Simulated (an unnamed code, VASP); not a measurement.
## GeSe2 in two plane-wave programs

Wanted: the spread between two codes on one cell, functional and k mesh. The cell is taken from a series of runs on this material, whose earlier steps may have relaxed, scaled, displaced or heated it; both programs get it as it stands.

Program: the unnamed code. Level of theory: plane waves, with VASP 6.6.1 beside it; PBE. Results are calculated unless marked as measured.

### 1. The starting structure

The cell holds 3 atoms: 1 Ge and 2 Se. Cell: a = 3.499 Å, b = 3.525 Å, c = 30.460 Å, α = 90.0°, β = 90.0°, γ = 119.8°. Vacuum lies along c.

### 2. The unnamed code: zone-centre phonons, PBE

The unnamed code runs on its PAW soft_1 files.

Second derivatives magnify differences that forces hide, and they need a tight electronic threshold.

Input file input.yaml:

```yaml
crystal:
  lattice:
    - [3.4987915702, 0.0, 0.0]
    - [-1.7493957851, 3.0606488711, 0.0]
    - [0.0, 0.0, 30.46]
  atoms:
    - { symbol: Ge, position: [0.3335600396, 0.6671200791, 0.3282994091] }
    - { symbol: Se, position: [0.6665533135, 0.3331066271, 0.3837639958] }
    - { symbol: Se, position: [0.6665533135, 0.3331066271, 0.2728348223] }
  periodic: [true, true, false]
kpoints:
  mp_grid: { grid: [15, 15, 1] }
hamiltonian:
  xc: pbe
  pseudopotentials: { kind: paw, paw: { folder: soft_1 } }
scf:
  occupations: { method: methfessel_paxton, width: 0.2 }
output:
  eigenvalues: true
phonons:
  method: dfpt
```

Started as:

```bash
> dft run input.yaml --threads 4 --pin off --max-ram 16384MiB --backend cpu --events-out ev --progress --plain --runs-dir out
```

Numbers of over 12 decimals in the logs are rounded to 6 here.

The log of the run:

```text
Warning: crystal.symmetry: narrowed to the stabiliser of the run's FFT grids — unitary ops 4 → 2. A phonons.method: dfpt run fills in the rows of the dynamical matrix that it does not solve by its symmetry operations, which is exact only for operations that map its FFT grids onto themselves: filled in by any other, the frequencies could depend on the order in which like atoms are typed, or, by more than the grids' own error, on where the crystal sits among the grids' points. Excluded: 2 operations. The run can therefore solve more perturbations, solve them on more k-points, or both, and cost more. [rest of the remark cut]
Engine: dft, aarch64-unknown-linux-gnu
Pseudopotentials: kind: paw
Pseudopotential: Ge, paw, valence charge 14, recommended cutoff 420 eV (normal), soft_1/Ge.paw
Pseudopotential: Se, paw, valence charge 16, recommended cutoff 420 eV (normal), soft_1/Se.paw
Functional definition: PBE
  parameter kappa = 0.804
  parameter beta = 0.066725
  exchange = pbe_x(kappa = kappa, mu = beta*pi^2/3)
  correlation = pbe_c(beta = beta)
Crystal: 3 atoms, lattice volume = 326.183 Å³
Basis set: ecut = 420 eV, 6323 PW (Γ), exchange–correlation on 48×48×432 points (8 copies of the dense FFT grid, shifted against one another)
Bands: 28, of which v1, the nominal top of the filled ones, is band 23 counted from 1 (22 counted from 0)
Symmetry: 4 space group operations
k-points: 64 of 225 (irreducible under 2 space group operations, time reversal used)
Non-local potential: Ge, projectors of the file, l = 0: 2, l = 1: 2, l = 2: 3, l = 3: 1
Non-local potential: Se, projectors of the file, l = 0: 2, l = 1: 2, l = 2: 3, l = 3: 1
PAW form: soft (Blöchl's): semilocal exchange-correlation on the pseudo side does not see the compensation charge
PAW one-centre angular grid: Ge, 590 points (default); XC on 64 Gauss nodes
PAW one-centre angular grid: Se, 590 points (default); XC on 64 Gauss nodes
Initial density: superposition of atomic densities (neutral atoms: chi_scale 0, normalization atom)
Initial wavefunctions: pseudopotential atomic-orbital guess
Functional: x = pbe(κ = 0.804, μ = 0.219515), c = pbe(β = 0.066725)
iter 1 solved again at ethr=1.21e-3 eV; its pass at ethr=3.10e-3 eV (dr2=5.54e-1 eV) is discarded
SCF iter   1: F=—  HF=-15232.804066 eV  |F-HF|=—  |Δ(HF+E_count)|=         —  Δρ=1.28e-2  dr2=5.57e-1  ethr=1.21e-3  ⟨swp⟩=1.7  Hψ=12738  notcnv=0
preconditioner: auto → LDOS  [metal: Δε(μ)=0.071 eV  Ē_g=9.769 eV  σ=0.200 eV  W_gap=0.29  n_scr=18 (ndim 8)  ℏωp=8.2 eV  f_vac=0.762  D(μ)=1.33/eV (n_scr^D=8)  β→1.0]
SCF iter   2: F=—  HF=-15232.693222 eV  |F-HF|=—  |Δ(HF+E_count)|=   1.11e-1  S|Δr|=    0.00e0  Δρ=3.93e-3  dr2=6.05e-2  ethr=1.21e-3  ⟨swp⟩=3.9  Hψ=3567  notcnv=0
SCF iter   3: F=—  HF=-15232.677642 eV  |F-HF|=—  |Δ(HF+E_count)|=   1.56e-2  S|Δr|=    0.00e0  Δρ=1.20e-3  dr2=8.15e-3  ethr=1.31e-4  ⟨swp⟩=3.3  Hψ=4369  notcnv=0  defer=19
SCF iter   4: F=—  HF=-15232.672956 eV  |F-HF|=—  |Δ(HF+E_count)|=   4.69e-3  S|Δr|=    0.00e0  Δρ=3.13e-4  dr2=4.36e-4  ethr=1.77e-5  ⟨swp⟩=3.0  Hψ=3342  notcnv=0  defer=19
SCF iter   5: F=—  HF=-15232.672852 eV  |F-HF|=—  |Δ(HF+E_count)|=   1.04e-4  S|Δr|=    0.00e0  Δρ=8.69e-5  dr2=3.78e-5  ethr=9.49e-7  ⟨swp⟩=3.3  Hψ=3705  notcnv=0  defer=19
SCF iter   6: F=—  HF=-15232.672850 eV  |F-HF|=—  |Δ(HF+E_count)|=   2.74e-6  S|Δr|=    0.00e0  Δρ=3.19e-5  dr2=4.43e-6  ethr=8.22e-8  ⟨swp⟩=3.6  Hψ=4106  notcnv=0  defer=19
SCF iter   7: F=—  HF=-15232.672890 eV  |F-HF|=—  |Δ(HF+E_count)|=   4.07e-5  S|Δr|=    0.00e0  Δρ=6.36e-6  dr2=1.53e-7  ethr=9.63e-9  ⟨swp⟩=2.7  Hψ=2649  notcnv=0  defer=19
SCF iter   8: F=—  HF=-15232.672891 eV  |F-HF|=—  |Δ(HF+E_count)|=   2.83e-7  S|Δr|=    0.00e0  Δρ=1.08e-6  dr2=8.68e-9  ethr=3.33e-10  ⟨swp⟩=3.6  Hψ=3599  notcnv=0  defer=19
SCF iter   9: F=—  HF=-15232.672891 eV  |F-HF|=—  |Δ(HF+E_count)|=   1.04e-8  S|Δr|=    0.00e0  Δρ=2.20e-7  dr2=2.17e-10  ethr=1.89e-11  ⟨swp⟩=3.1  Hψ=3241  notcnv=0  defer=19
SCF iter  10: F=-15232.672891 eV  HF=-15232.672891 eV  |F-HF|=9.64e-10  |Δ(HF+E_count)|=   1.75e-9  S|Δr|=    0.00e0  Δρ=6.07e-8  dr2=8.96e-12  ethr=1.00e-12  ⟨swp⟩=13.1  Hψ=14014  notcnv=0
SCF 1 converged in 10 iterations: F = -15232.672891 eV  dr2 = 8.96e-12
  greatest PAW one-centre occupation: 1.000 electrons in one spin orbital (limit 2), on the Se atom at site 2 (counted from 0), in its partial waves of l = 2
DFPT response loops at Γ: preconditioner auto → none (partly filled bands, converged f_vac=0.765); β = 0.50; Broyden in place of MSR1
SCF converged after 10 iterations
Stability not checked: this state was not tested for a lower state beside it, because cold or Methfessel-Paxton smearing, or corrected tetrahedra, fill the levels in a way that the test cannot read (fill_not_monotonic; see scf.lower_state_search)
Free energy (F): -15232.672891 eV
Harris-Foulkes:  -15232.672891 eV  (|F-HF|=9.64e-10)
Internal energy: -15232.678473 eV  (E = F + TS)
E sigma→0 (E₀):  -15232.674286 eV
Entropy (-TS):   0.005583 eV (1.861 meV/atom)
Fermi energy:    -5.541874 eV
--- Per-component energies (eV) ---
  E_band       = -1542.465762
  E_kinetic    = 311.802107
  E_local      = -112845.645031  (includes V_loc(G=0)·N_el)
  E_nonlocal   = -490.512726
  E_hartree    = 56196.994978
  E_xc         = -240.299413
  E_vxc        = -243.751662  (∫ρ·V_xc dr)
  E_paw        = -6273.749094  (= ΣΔE_a)
  E_vpaw       = -668.347322  (= ΣTr[D̂ρ^β])
  E_aug_tail   = -0.000730  (compensation charges beyond the density's cutoff)
  E_ewald      = 48108.731436
  E_smearing   = 0.005583  (= −TS)
  E_closure    = -0.000000  (closes the sum)
  Σ components = -15232.672891   (vs F -15232.672891, Δ=0.00e0)
--- Band table (eV; the first three rows and the last of 64) ---
  k-point 0: bands = [... 19 lower, -5.9830, -5.9110, -4.9830, -4.9205, -4.8492, -1.5725 (-1.5725°), -1.4763 (-1.4763°), -1.3907, ... 1 higher]
  k-point 1: bands = [... 19 lower, -6.6326, -6.0263, -5.3659, -4.9787, -4.4218, -1.7588 (-1.7588°), -1.3613 (-1.3613°), -1.1129, ... 1 higher]
  k-point 2: bands = [... 19 lower, -7.6756, -6.3176, -6.1799, -5.1360, -4.0921, -2.0708, -1.0970 (-1.0970°), -0.6313, ... 1 higher]
  k-point 63: bands = [... 19 lower, -9.6041, -9.2157, -7.2503, -6.2366, -5.0392, -2.5954, -0.7682, -0.3567, ... 1 higher]
  ° read free of the cell's end (the report's vacuum.weakly_bound_levels)
--- Phonons (Γ-DFPT): 9 representative perturbations + reference, on 64 of 225 k-points (Σ response iterations 32) ---
  ASR residual: 9.476e-5 → 0.000e0 eV/Å²; symmetrization residual: 8.587e-6 eV/Å²
  The last average, over the group as it would stand without the narrowing to the FFT grids, took up to 2.603e-5 eV/Å² of the zone centre's force constants
  ASR residual per site (eV/Å²): 5.35e-5 5.48e-5 9.48e-5
  Γ frequencies (cm⁻¹): -84.59 -83.31 0.00 0.00 0.00 132.80 135.49 170.65 179.35
  non-analytic LO–TO correction: not included (Born effective charges unavailable; polar crystals: no LO–TO splitting at Γ)
```

The job ended after 2.4 min (4 threads of Arm Neoverse V1, shared host; peak memory 2.1 GiB).

In the SCF lines HF is the Harris–Foulkes energy and dr2 the Hartree energy of the density residual, in eV; the loop may stop once dr2 is under the threshold and the program's other checks hold. Hψ counts applications of the Hamiltonian.

(Part 1 of 2 ends here.)

[Lines on the potential files, build, host, timing and source positions are cut from VASP's logs without a mark.]

[Logs are printed without paths, hosts, clocks, repeated set-up lines and the standing remarks that a program may print on its own settings, such as how far it seeks lower states.]

[Hosts, paths, dates, database ids (printed as entryN), source tags and the programs' standing remarks are cut or masked in the printed files.]

[VASP runs that did not converge can be left out without a line of their own.]
